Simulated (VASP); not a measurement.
These are LDA (Ceperley-Alder, Perdew-Zunger), VASP's LDA PAW potentials (set 64) (plane waves; VASP) values and carry that method's errors.

Input for VASP

**INCAR**
```
SYSTEM = ZnF2
PREC = Accurate
ENCUT = 620
EDIFF = 1E-6
NELM = 100
ALGO = Normal
LREAL = .FALSE.
LASPH = .TRUE.
ISMEAR = 0
SIGMA = 0.05
LMAXMIX = 4
LWAVE = .FALSE.
LCHARG = .FALSE.
IBRION = 2
ISIF = 3
NSW = 40
EDIFFG = -0.02
PSTRESS = 450
```

File POSCAR:
```
ZnF2
1.0
  4.3364057916   0.0000000000   0.0000000000
  0.0000000000   4.3364057916   0.0000000000
  0.0000000000   0.0000000000   3.0193651683
Zn F
2 4
Cart
  0.0000000000   0.0000000000   0.0000000000
  2.1682028958   2.1682028958   1.5096825841
  1.3151196248   1.3151196248   0.0000000000
  3.4833225206   0.8530832710   1.5096825841
  0.8530832710   3.4833225206   1.5096825841
  3.0212861668   3.0212861668   0.0000000000
```

File KPOINTS:
```
Automatic mesh
0
Gamma
5 5 7
0 0 0
```

POTCAR, in this order: Zn F (LDA.64 set). Program: vasp_std.

What VASP printed:

File OSZICAR:
```
...
DAV:  10    -0.262256653746E+02   -0.20149E-02   -0.19824E-02  1635   0.112E+00    0.172E-01
DAV:  11    -0.262251297104E+02    0.53566E-03   -0.19145E-03  2466   0.114E+00    0.297E-02
DAV:  12    -0.262251786138E+02   -0.48903E-04   -0.48360E-04  1635   0.167E-01    0.185E-02
DAV:  13    -0.262251735405E+02    0.50733E-05   -0.95803E-06  1823   0.819E-02    0.115E-02
DAV:  14    -0.262251719771E+02    0.15634E-05   -0.57511E-06  1684   0.196E-02    0.392E-03
DAV:  15    -0.262251716681E+02    0.30904E-06   -0.40898E-07   975   0.239E-02
   1 F= -.10278230E+02 E0= -.10278230E+02  d E =-.102782E+02
       N       E                     dE             d eps       ncg     rms          rms(c)
DAV:   1    -0.335874143542E+02   -0.73622E+01   -0.15607E+02  1828   0.176E+02    0.259E+01
DAV:   2    -0.249581347254E+02    0.86293E+01   -0.31445E+01  2016   0.666E+01    0.897E+00
DAV:   3    -0.242503826798E+02    0.70775E+00   -0.10944E+00  1930   0.122E+01    0.400E+00
DAV:   4    -0.240284140626E+02    0.22197E+00   -0.18349E-01  2534   0.125E+01    0.596E-01
DAV:   5    -0.240327331821E+02   -0.43191E-02   -0.82705E-02  1607   0.315E+00    0.313E-01
DAV:   6    -0.240324812178E+02    0.25196E-03   -0.21080E-02  2273   0.187E+00    0.222E-01
DAV:   7    -0.240317592881E+02    0.72193E-03   -0.52390E-03  2335   0.136E+00    0.347E-02
DAV:   8    -0.240318051158E+02   -0.45828E-04   -0.54139E-04  1537   0.221E-01    0.311E-02
DAV:   9    -0.240317921704E+02    0.12945E-04   -0.77098E-05  1751   0.688E-02    0.481E-03
DAV:  10    -0.240317922985E+02   -0.12811E-06   -0.30382E-06  1306   0.320E-02
   2 F= -.10047643E+02 E0= -.10047643E+02  d E =0.230587E+00
       N       E                     dE             d eps       ncg     rms          rms(c)
DAV:   1    -0.290426767997E+02   -0.50109E+01   -0.60782E+01  2038   0.112E+02    0.150E+01
DAV:   2    -0.259741939535E+02    0.30685E+01   -0.93265E+00  1861   0.400E+01    0.579E+00
DAV:   3    -0.256597860737E+02    0.31441E+00   -0.55165E-01  1803   0.218E+01    0.290E+00
DAV:   4    -0.255823251476E+02    0.77461E-01   -0.13975E-01  2380   0.705E+00    0.412E-01
DAV:   5    -0.255839425821E+02   -0.16174E-02   -0.30778E-02  1593   0.179E+00    0.123E-01
DAV:   6    -0.255837945107E+02    0.14807E-03   -0.84211E-04  1761   0.275E-01    0.562E-02
DAV:   7    -0.255838552130E+02   -0.60702E-04   -0.41064E-05  2261   0.122E-01    0.601E-02
DAV:   8    -0.255838079764E+02    0.47237E-04   -0.19254E-04  2074   0.138E-01    0.774E-03
DAV:   9    -0.255838084228E+02   -0.44644E-06   -0.52744E-06  1513   0.216E-02
   3 F= -.10417019E+02 E0= -.10417019E+02  d E =-.138789E+00
       N       E                     dE             d eps       ncg     rms          rms(c)
DAV:   1    -0.255690906149E+02    0.14717E-01   -0.95289E-03  1893   0.140E+00    0.189E-01
DAV:   2    -0.255685956289E+02    0.49499E-03   -0.16333E-03  1843   0.518E-01    0.667E-02
DAV:   3    -0.255685494013E+02    0.46228E-04   -0.76292E-05  1906   0.219E-01    0.326E-02
DAV:   4    -0.255685364255E+02    0.12976E-04   -0.19958E-05  2110   0.967E-02    0.454E-03
DAV:   5    -0.255685366545E+02   -0.22904E-06   -0.57255E-06  1399   0.379E-02
   4 F= -.10417085E+02 E0= -.10417085E+02  d E =-.138855E+00
       N       E                     dE             d eps       ncg     rms          rms(c)
DAV:   1    -0.255534328668E+02    0.15104E-01   -0.97488E-03  1893   0.141E+00    0.194E-01
DAV:   2    -0.255529155166E+02    0.51735E-03   -0.17087E-03  1843   0.527E-01    0.691E-02
DAV:   3    -0.255528679904E+02    0.47526E-04   -0.79730E-05  1906   0.224E-01    0.339E-02
DAV:   4    -0.255528546986E+02    0.13292E-04   -0.20979E-05  2133   0.982E-02    0.470E-03
DAV:   5    -0.255528549156E+02   -0.21703E-06   -0.57825E-06  1442   0.387E-02
   5 F= -.10417037E+02 E0= -.10417037E+02  d E =-.138807E+00
       N       E                     dE             d eps       ncg     rms          rms(c)
DAV:   1    -0.255520369759E+02    0.81772E-03   -0.33535E-01  1488   0.460E+00    0.586E-01
DAV:   2    -0.255489811903E+02    0.30558E-02   -0.12330E-02  1775   0.152E+00    0.350E-01
DAV:   3    -0.255469942467E+02    0.19869E-02   -0.16843E-03  2375   0.577E-01    0.560E-02
DAV:   4    -0.255469906670E+02    0.35797E-05   -0.40064E-04  1618   0.173E-01    0.194E-02
DAV:   5    -0.255469887440E+02    0.19230E-05   -0.19945E-05  1806   0.598E-02    0.653E-03
DAV:   6    -0.255469887596E+02   -0.15560E-07   -0.36220E-06  1448   0.255E-02
   6 F= -.10418805E+02 E0= -.10418805E+02  d E =-.176793E-02
       N       E                     dE             d eps       ncg     rms          rms(c)
DAV:   1    -0.255442992249E+02    0.26895E-02   -0.13207E-01  1488   0.289E+00    0.368E-01
DAV:   2    -0.255430927006E+02    0.12065E-02   -0.48687E-03  1775   0.957E-01    0.220E-01
DAV:   3    -0.255423095961E+02    0.78310E-03   -0.66343E-04  2367   0.363E-01    0.354E-02
DAV:   4    -0.255423077941E+02    0.18020E-05   -0.15840E-04  1632   0.110E-01    0.123E-02
DAV:   5    -0.255423070429E+02    0.75123E-06   -0.80706E-06  1727   0.400E-02
   7 F= -.10419053E+02 E0= -.10419053E+02  d E =-.201554E-02
       N       E                     dE             d eps       ncg     rms          rms(c)
DAV:   1    -0.255773219639E+02   -0.35014E-01   -0.37393E-01  1488   0.526E+00    0.548E-01
DAV:   2    -0.255742383737E+02    0.30836E-02   -0.14195E-02  1719   0.130E+00    0.288E-01
DAV:   3    -0.255731756164E+02    0.10628E-02   -0.74363E-04  2055   0.504E-01    0.116E-01
DAV:   4    -0.255730045509E+02    0.17107E-03   -0.33000E-04  2198   0.198E-01    0.177E-02
DAV:   5    -0.255730057817E+02   -0.12308E-05   -0.35273E-05  1699   0.809E-02    0.753E-03
DAV:   6    -0.255730058003E+02   -0.18559E-07   -0.20847E-06  1124   0.283E-02
   8 F= -.10420305E+02 E0= -.10420305E+02  d E =-.125197E-02
       N       E                     dE             d eps       ncg     rms          rms(c)
DAV:   1    -0.255979202606E+02   -0.24914E-01   -0.21299E-01  1488   0.397E+00    0.413E-01
DAV:   2    -0.255961734010E+02    0.17469E-02   -0.80882E-03  1719   0.980E-01    0.217E-01
DAV:   3    -0.255955690599E+02    0.60434E-03   -0.42043E-04  2046   0.381E-01    0.879E-02
DAV:   4    -0.255954716487E+02    0.97411E-04   -0.18842E-04  2204   0.149E-01    0.134E-02
DAV:   5    -0.255954723496E+02   -0.70089E-06   -0.20087E-05  1669   0.610E-02    0.566E-03
DAV:   6    -0.255954723520E+02   -0.24011E-08   -0.10854E-06   823   0.213E-02
   9 F= -.10420603E+02 E0= -.10420603E+02  d E =-.155013E-02
       N       E                     dE             d eps       ncg     rms          rms(c)
DAV:   1    -0.255715929211E+02    0.23879E-01   -0.31743E-01  1488   0.492E+00    0.440E-01
DAV:   2    -0.255698004745E+02    0.17924E-02   -0.15249E-02  1744   0.125E+00    0.194E-01
DAV:   3    -0.255692953966E+02    0.50508E-03   -0.38985E-04  2047   0.568E-01    0.946E-02
DAV:   4    -0.255691675650E+02    0.12783E-03   -0.27154E-04  2315   0.206E-01    0.165E-02
DAV:   5    -0.255691675640E+02    0.97862E-09   -0.30750E-05  1850   0.952E-02    0.591E-03
DAV:   6    -0.255691676553E+02   -0.91204E-07   -0.22828E-06  1079   0.282E-02
  10 F= -.10421430E+02 E0= -.10421430E+02  d E =-.826995E-03
       N       E                     dE             d eps       ncg     rms          rms(c)
DAV:   1    -0.255555527903E+02    0.13615E-01   -0.89969E-02  1488   0.262E+00    0.234E-01
DAV:   2    -0.255550383018E+02    0.51449E-03   -0.43075E-03  1752   0.678E-01    0.103E-01
DAV:   3    -0.255548945382E+02    0.14376E-03   -0.11294E-04  2064   0.302E-01    0.502E-02
DAV:   4    -0.255548586201E+02    0.35918E-04   -0.76624E-05  2307   0.109E-01    0.870E-03
DAV:   5    -0.255548586218E+02   -0.16580E-08   -0.85145E-06  1620   0.499E-02
  11 F= -.10421562E+02 E0= -.10421562E+02  d E =-.959327E-03
```

OUTCAR:
```
------------------------ aborting loop because EDIFF is reached ----------------------------------------
  FORCE on cell =-STRESS in cart. coord.  units (eV):
  Direction    XX          YY          ZZ          XY          YZ          ZX
  --------------------------------------------------------------------------------------
  Total       15.0428346     15.0428346     15.1241164     -0.0000000      0.0000000      0.0000000
  in kB      447.3100436    447.3100436    449.7270207     -0.0000000      0.0000000      0.0000000
  external PRESSURE =      -1.8842973 kB  Pullay stress =     450.0000000 kB
  volume of cell :       53.88
      direct lattice vectors                 reciprocal lattice vectors
     4.234442648  0.000000000  0.000000000     0.236158589 -0.000000000  0.000000000
     0.000000000  4.234442648  0.000000000    -0.000000000  0.236158589  0.000000000
     0.000000000  0.000000000  3.004962816     0.000000000  0.000000000  0.332782820
 POSITION                                       TOTAL-FORCE (eV/Angst)
 -----------------------------------------------------------------------------------
      0.00000      0.00000      0.00000        -0.000000      0.000000     -0.000000
      2.11722      2.11722      1.50248        -0.000000      0.000000     -0.000000
      1.28957      1.28957      0.00000        -0.010544     -0.010544      0.000000
      3.40679      0.82765      1.50248        -0.010544      0.010544     -0.000000
      0.82765      3.40679      1.50248         0.010544     -0.010544     -0.000000
      2.94487      2.94487      0.00000         0.010544      0.010544     -0.000000
 -----------------------------------------------------------------------------------
    total drift:                                0.000000      0.000000      0.000000
  FREE ENERGIE OF THE ION-ELECTRON SYSTEM (eV)
  ---------------------------------------------------
  free  energy   TOTEN  =       -25.5548586218 eV

  energy  without entropy=      -25.5548586218  energy(sigma->0) =      -25.55485862
  enthalpy is  TOTEN    =       -10.4215620268 eV   P V=       15.1332965950

 reached required accuracy - stopping structural energy minimisation
```
(Selected blocks of OUTCAR.)

**CONTCAR**
```
ZnF2
   1.00000000000000
     4.2344426478616661    0.0000000000000000    0.0000000000000000
     0.0000000000000000    4.2344426478616661    0.0000000000000000
     0.0000000000000000    0.0000000000000000    3.0049628158366284
  Zn              F
     2     4
Direct
     0.0000000000000000    0.0000000000000000    0.0000000000000000
     0.5000000000000000    0.5000000000000000    0.5000000000000000
     0.3045428671356988    0.3045428671356988    0.0000000000000000
     0.8045428671356990    0.1954571328643011    0.5000000000000000
     0.1954571328643011    0.8045428671356990    0.5000000000000000
     0.6954571328643010    0.6954571328643010    0.0000000000000000
```

Energy and stress use the plane-wave basis of the starting cell.

The compound is ZnF2 in the rutile structure. This run relaxes it under an external pressure of 45 GPa. Symmetry was kept, so distortions that lower it aren't found.
